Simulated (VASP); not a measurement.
# LaPRuO (P4/nmm) in VASP: a series of runs, part 2 of 3

VASP 6.6.1. The steps go on from the part before.

## Step 4: Relaxation of cell and atoms, PBE

This run uses another cell than the first one, of 17.52 Å³/atom, 1.062 times its volume.

File INCAR:

```
PREC = Accurate
ENCUT = 600
EDIFF = 1E-7
ISMEAR = 0
SIGMA = 0.03
LREAL = F
LASPH = T
NELM = 80
ALGO = Normal
ISIF = 3
LWAVE = F
LCHARG = F
GGA = PE
IBRION = 2
NSW = 90
EDIFFG = -0.005
KPAR = 2
```

File KPOINTS:

```
regular mesh
0
Gamma
  8 8 4
```

File POSCAR:

```
LaPRuO                                  
1.0
    4.0615639566     -0.0000000000     -0.0000000000
    0.0000000000      4.0615639566      0.0000000000
   -0.0000000000      0.0000000000      8.4984229375
  La              P               Ru              O             
     2     2     2     2
Direct
     0.0000000000000000    0.5000000000000000    0.8552876918694002
     0.5000000000000000    0.0000000000000000    0.1447123081305997
     0.5000000000000000    0.0000000000000000    0.6361103740528954
     0.0000000000000000    0.5000000000000000    0.3638896259471046
     0.0000000000000000    0.0000000000000000    0.5000000000000000
     0.5000000000000000    0.5000000000000000    0.5000000000000000
     0.5000000000000000    0.5000000000000000    0.0000000000000000
     0.0000000000000000    0.0000000000000000    0.0000000000000000
```

Potentials or basis: VASP PAW PBE potentials, release 64 (La, P, Ru_pv, O).

Started as:

```bash
> cat potpaw_PBE.64/La/POTCAR potpaw_PBE.64/P/POTCAR potpaw_PBE.64/Ru_pv/POTCAR potpaw_PBE.64/O/POTCAR > POTCAR
> mpirun -np 2 vasp_std > vasp.out
```

OUTCAR:

```text
PREC = Accurate
   ENCUT = 600
   EDIFF = 1E-7
   ISMEAR = 0
   LREAL = F
   LASPH = T
   NELM = 80
   ISIF = 3
   GGA = PE
   IBRION = 2
   NSW = 90
   EDIFFG = -0.005

 ion  position               nearest neighbor table
   1  0.000  0.500  0.855-   7 2.37   8 2.37   8 2.37   7 2.37
   2  0.500  0.000  0.145-   7 2.37   8 2.37   7 2.37   8 2.37
   3  0.500  0.000  0.636-   5 2.34   6 2.34   6 2.34   5 2.34
   4  0.000  0.500  0.364-   5 2.34   6 2.34   5 2.34   6 2.34
   5  0.000  0.000  0.500-   3 2.34   4 2.34   4 2.34   3 2.34   6 2.87   6 2.87   6 2.87   6 2.87

   6  0.500  0.500  0.500-   3 2.34   4 2.34   3 2.34   4 2.34   5 2.87   5 2.87   5 2.87   5 2.87

   7  0.500  0.500  0.000-   1 2.37   2 2.37   2 2.37   1 2.37
   8  0.000  0.000  0.000-   1 2.37   2 2.37   1 2.37   2 2.37

  LATTYP: Found a simple tetragonal cell.
 ALAT       =     4.0615639566
 C/A-ratio  =     2.0924016040

  Lattice vectors:

 A1 = (   4.0615639566,   0.0000000000,   0.0000000000)
 A2 = (   0.0000000000,   4.0615639566,   0.0000000000)
 A3 = (   0.0000000000,   0.0000000000,   8.4984229375)

Analysis of symmetry for initial positions (statically):
=====================================================================
 Subroutine PRICEL returns:
 Original cell was already a primitive cell.

 Routine SETGRP: Setting up the symmetry group for a
 simple tetragonal supercell.

 Subroutine GETGRP returns: Found 16 space group operations
 (whereof  8 operations were pure point group operations)
 out of a pool of 16 trial point group operations.

The static configuration has the point symmetry D_2d.
 The point group associated with its full space group is D_4h.

Analysis of symmetry for dynamics (positions and initial velocities):
=====================================================================
 Subroutine PRICEL returns:
 Original cell was already a primitive cell.
[... 146 lines left out ...]
   GGA     = PE    functional components
   LHFCALC =     F    Hartree Fock is set to
   AEXX    =    0.0000 exact exchange contribution
   IVDW    =     0    specifies the selected vdW correction
   LEPSILON=     F    determine dielectric tensor
   LRPA    =     F    only Hartree local field effects (RPA)
 conjugate gradient relaxation of ions
 non-spin polarized calculation
 Gauss-broadening in eV      SIGMA  =   0.03
  energy-cutoff  :      600.00
  volume of cell :      140.19
 maximum number of plane-waves:      4736
   NGX = 17   NGY = 17   NGZ = 33

 number of electron      72.0000019 magnetization

 Free energy of the ion-electron system (eV)
  ---------------------------------------------------
  ext. energy  EPLUGINS =         0.00000000
  ---------------------------------------------------
  free energy    TOTEN  =       -65.52807445 eV

  energy without entropy =      -65.52675475  energy(sigma->0) =      -65.52741460

 E-fermi :   8.5882     XC(G=0): -10.9847

 val. band max:        8.5705946560   @ k =   0.1250   0.1250   0.2500
 cond. band min:       8.5947340448   @ k =   0.1250   0.1250   0.5000
 fundamental gap:      0.0241393888
 Fermi energy:         8.5882475426

 k-point     1 :       0.0000    0.0000    0.0000
  band No.  band energies     occupation
      1     -34.0057      2.00000
      2     -34.0057      2.00000
      3     -33.7301      2.00000
      4     -33.7301      2.00000
      5     -33.6222      2.00000
      6     -33.5520      2.00000
[... 1093 lines left out ...]
     42      11.4738      0.00000
     43      11.6685      0.00000

 [... further k-points ...]

------------------------ aborting loop because EDIFF is reached ----------------------------------------

  FORCE on cell =-STRESS in cart. coord.  units (eV):
  Direction    XX          YY          ZZ          XY          YZ          ZX
  --------------------------------------------------------------------------------------
  -------------------------------------------------------------------------------------
  Total        0.0004482      0.0004482     -0.0030997      0.0000000      0.0000000      0.0000000
  in kB        0.0051219      0.0051219     -0.0354246      0.0000000      0.0000000      0.0000000
  external PRESSURE =      -0.0083936 kB  Pullay stress =       0.0000000 kB

 VOLUME and BASIS-vectors are now :
 -----------------------------------------------------------------------------
  energy-cutoff  :      600.00
  volume of cell :      140.19
      direct lattice vectors                 reciprocal lattice vectors
     4.061563957  0.000000000  0.000000000     0.246210576  0.000000000  0.000000000
     0.000000000  4.061563957  0.000000000     0.000000000  0.246210576  0.000000000
     0.000000000  0.000000000  8.498422938     0.000000000  0.000000000  0.117668891

 POSITION                                       TOTAL-FORCE (eV/Angst)
 -----------------------------------------------------------------------------------
      0.00000      2.03078      7.26860        -0.000000      0.000000      0.002228
      2.03078      0.00000      1.22983        -0.000000     -0.000000     -0.002228
      2.03078      0.00000      5.40593        -0.000000     -0.000000     -0.004387
      0.00000      2.03078      3.09249        -0.000000     -0.000000      0.004387
      0.00000      0.00000      4.24921        -0.000000      0.000000     -0.000000
      2.03078      2.03078      4.24921         0.000000     -0.000000     -0.000000
      2.03078      2.03078      0.00000        -0.000000     -0.000000     -0.000000
      0.00000      0.00000      0.00000        -0.000000      0.000000     -0.000000
 -----------------------------------------------------------------------------------
    total drift:                                0.000000      0.000000     -0.000000

  FREE ENERGIE OF THE ION-ELECTRON SYSTEM (eV)
  ---------------------------------------------------
  free  energy   TOTEN  =       -65.5280744452 eV

  energy  without entropy=      -65.5267547537  energy(sigma->0) =      -65.52741460

 reached required accuracy - stopping structural energy minimisation
```

CONTCAR:

```text
LaPRuO
   1.00000000000000
     4.0615639565999997    0.0000000000000000    0.0000000000000000
     0.0000000000000000    4.0615639565999997    0.0000000000000000
     0.0000000000000000    0.0000000000000000    8.4984229375000009
  La              P               Ru              O
     2     2     2     2
Direct
     0.0000000000000000    0.5000000000000000    0.8552876918693997
     0.5000000000000000    0.0000000000000000    0.1447123081306003
     0.5000000000000000    0.0000000000000000    0.6361103740528975
     0.0000000000000000    0.5000000000000000    0.3638896259471025
     0.0000000000000000    0.0000000000000000    0.5000000000000000
     0.5000000000000000    0.5000000000000000    0.5000000000000000
     0.5000000000000000    0.5000000000000000    0.0000000000000000
     0.0000000000000000    0.0000000000000000    0.0000000000000000

  0.00000000E+00  0.00000000E+00  0.00000000E+00
  0.00000000E+00  0.00000000E+00  0.00000000E+00
  0.00000000E+00  0.00000000E+00  0.00000000E+00
  0.00000000E+00  0.00000000E+00  0.00000000E+00
  0.00000000E+00  0.00000000E+00  0.00000000E+00
  0.00000000E+00  0.00000000E+00  0.00000000E+00
  0.00000000E+00  0.00000000E+00  0.00000000E+00
  0.00000000E+00  0.00000000E+00  0.00000000E+00
```

Wall time 2.6 min (2 MPI ranks of Intel Xeon 6975P-C (Granite Rapids), shared host); peak memory 0.48 GiB.

What came out:

```
Free energy                  : -65.5281 eV
Pressure after relaxing      : 0.0 GPa
Largest force after relaxing : 0.004 eV/Å
Band gap on the k mesh       : none (metal or under the smearing width)
```

Forces on the atoms (eV/Å):
```
La   0.000  0.000  0.002
La   0.000  0.000 -0.002
P    0.000  0.000 -0.004
P    0.000  0.000  0.004
Ru   0.000  0.000  0.000
Ru   0.000  0.000  0.000
O    0.000  0.000  0.000
O    0.000  0.000  0.000
```

Final structure:
```
CELL_PARAMETERS angstrom
4.06156 0.00000 0.00000
0.00000 4.06156 0.00000
0.00000 0.00000 8.49842
ATOMIC_POSITIONS crystal
La 0.00000 0.50000 0.85529
La 0.50000 0.00000 0.14471
P 0.50000 0.00000 0.63611
P 0.00000 0.50000 0.36389
Ru 0.00000 0.00000 0.50000
Ru 0.50000 0.50000 0.50000
O 0.50000 0.50000 0.00000
O 0.00000 0.00000 0.00000
```

Levels at points of the mesh, in eV from the Fermi level:
| k point | band 34 | band 35 | band 36 | band 37 | band 38 | band 39 |
| --- | --- | --- | --- | --- | --- | --- |
| (0.00, 0.00, 0.00) | -0.06 | 0.35 | 0.35 | 1.47 | 1.52 | 2.40 |
| (0.50, 0.00, 0.00) | -1.95 | -0.79 | -0.79 | 1.69 | 1.69 | 1.92 |
| (0.50, 0.50, 0.00) | -1.80 | -0.70 | -0.70 | -0.64 | -0.64 | 1.69 |
| (0.00, 0.00, 0.50) | 0.09 | 0.34 | 0.34 | 1.19 | 1.47 | 1.89 |
| (0.50, 0.00, 0.50) | -1.91 | -0.87 | -0.87 | 1.87 | 1.87 | 2.05 |
| (0.50, 0.50, 0.50) | -1.90 | -0.71 | -0.71 | -0.64 | -0.64 | 1.69 |

Caveat: the relaxation stopped at its first step, so nothing moved. Spin-orbit coupling is left out, which matters for the levels of La.

## Step 5: Relaxation of cell and atoms, PBE+D3(BJ)

This run uses another cell than the first one, of 17.23 Å³/atom, 1.044 times its volume.

File INCAR:

```
SYSTEM = LaPRuO
PREC = Accurate
ENCUT = 600
EDIFF = 1E-6
ISMEAR = 0
SIGMA = 0.03
LREAL = .False.
LASPH = .True.
NELM = 80
ALGO = Normal
ISIF = 3
LWAVE = .False.
LCHARG = .False.
GGA = PE
IVDW = 12
IBRION = 2
NSW = 90
EDIFFG = -0.01
KPAR = 2
```

File KPOINTS:

```
regular mesh
0
Gamma
  8 8 4
  0 0 0
```

File POSCAR:

```
LaPRuO
1.0
    4.0480000000      0.0000000000      0.0000000000
    0.0000000000      4.0480000000      0.0000000000
    0.0000000000      0.0000000000      8.4100000000
La P Ru O
2 2 2 2
Direct
    0.0000000000      0.5000000000      0.8490630000
    0.5000000000      0.0000000000      0.1509370000
    0.5000000000      0.0000000000      0.6470500000
    0.0000000000      0.5000000000      0.3529500000
    0.0000000000      0.0000000000      0.5000000000
    0.5000000000      0.5000000000      0.5000000000
    0.5000000000      0.5000000000      0.0000000000
    0.0000000000      0.0000000000      0.0000000000
```

Started as:

```bash
> cat potpaw_PBE.64/La/POTCAR potpaw_PBE.64/P/POTCAR potpaw_PBE.64/Ru_pv/POTCAR potpaw_PBE.64/O/POTCAR > POTCAR
> mpirun -np 2 vasp_std > vasp.out
```

Wall time 21 min (2 MPI ranks of Intel Xeon Platinum 8259CL at 2.50GHz (Skylake/Cascade Lake), shared host); peak memory 0.51 GiB.

It converged, with:

```
Free energy                            : -68.6425 eV
Relaxed volume                         : 16.92 Å³/atom
Relaxed cell                           : a = 4.033 Å, b = 4.033 Å, c = 8.321 Å, α = 90.00°, β = 90.00°, γ = 90.00°
Space group after relaxing (to 0.05 Å) : P4/nmm (No. 129)
Energy gained by relaxing              : 18.8 meV/atom
Ionic steps                            : 12
Pressure after relaxing                : 0.0 GPa
Largest force after relaxing           : 0.008 eV/Å
Band gap on the k mesh                 : none (metal or under the smearing width)
Dispersion energy per atom             : -0.397 eV
```

Forces on the atoms (eV/Å):
```
La   0.000  0.000 -0.006
La   0.000  0.000  0.006
P    0.000  0.000  0.008
P    0.000  0.000 -0.008
Ru   0.000  0.000  0.000
Ru   0.000  0.000  0.000
O    0.000  0.000  0.000
O    0.000  0.000  0.000
```

The path:
```csv
step,energy change (eV),largest force (eV/Å),pressure (GPa),volume (Å³)
1,0.0000,1.1312,-4.99,137.81
2,0.1239,0.9881,11.16,127.39
3,-0.1169,0.4476,0.92,133.36
4,-0.1170,0.4328,1.05,133.27
5,-0.1429,0.2735,0.45,134.45
6,-0.1486,0.1702,-0.15,135.75
7,-0.1497,0.1152,0.00,135.38
8,-0.1507,0.0116,-0.07,135.43
9,-0.1507,0.0029,-0.06,135.44
10,-0.1507,0.0007,-0.07,135.44
11,-0.1508,0.0154,0.13,135.30
12,-0.1508,0.0084,0.04,135.37
```

Final structure:
```yaml
crystal:
  lattice:
    - [4.03349, 0.00000, 0.00000]
    - [0.00000, 4.03349, 0.00000]
    - [0.00000, 0.00000, 8.32053]
  atoms:
    - { symbol: La, position: [0.00000, 0.50000, 0.85321] }
    - { symbol: La, position: [0.50000, 0.00000, 0.14679] }
    - { symbol: P, position: [0.50000, 0.00000, 0.63902] }
    - { symbol: P, position: [0.00000, 0.50000, 0.36098] }
    - { symbol: Ru, position: [0.00000, 0.00000, 0.50000] }
    - { symbol: Ru, position: [0.50000, 0.50000, 0.50000] }
    - { symbol: O, position: [0.50000, 0.50000, 0.00000] }
    - { symbol: O, position: [0.00000, 0.00000, 0.00000] }
```

Levels at points of the mesh, in eV from the Fermi level:
| k point | band 32 | band 33 | band 34 | band 35 | band 36 | band 37 | band 38 | band 39 | band 40 | band 41 |
| --- | --- | --- | --- | --- | --- | --- | --- | --- | --- | --- |
| (0.00, 0.00, 0.00) | -1.33 | -0.18 | -0.06 | 0.34 | 0.34 | 1.53 | 1.55 | 2.52 | 2.81 | 3.05 |
| (0.50, 0.00, 0.00) | -2.20 | -1.98 | -1.98 | -0.81 | -0.81 | 1.71 | 1.71 | 1.92 | 1.92 | 3.01 |
| (0.50, 0.50, 0.00) | -2.52 | -1.79 | -1.79 | -0.72 | -0.72 | -0.66 | -0.66 | 1.77 | 1.77 | 3.09 |
| (0.00, 0.00, 0.50) | -1.14 | -0.19 | 0.10 | 0.34 | 0.34 | 1.24 | 1.53 | 1.94 | 3.01 | 3.01 |
| (0.50, 0.00, 0.50) | -2.23 | -1.94 | -1.94 | -0.91 | -0.91 | 1.89 | 1.89 | 2.08 | 2.08 | 3.10 |
| (0.50, 0.50, 0.50) | -2.48 | -1.89 | -1.89 | -0.73 | -0.73 | -0.66 | -0.66 | 1.77 | 1.77 | 3.10 |

Caveat: pairwise dispersion overbinds metals, which lowers pressure and volume. Spin-orbit coupling is left out, which matters for the levels of La.

(Continued in part 3 of 3.)
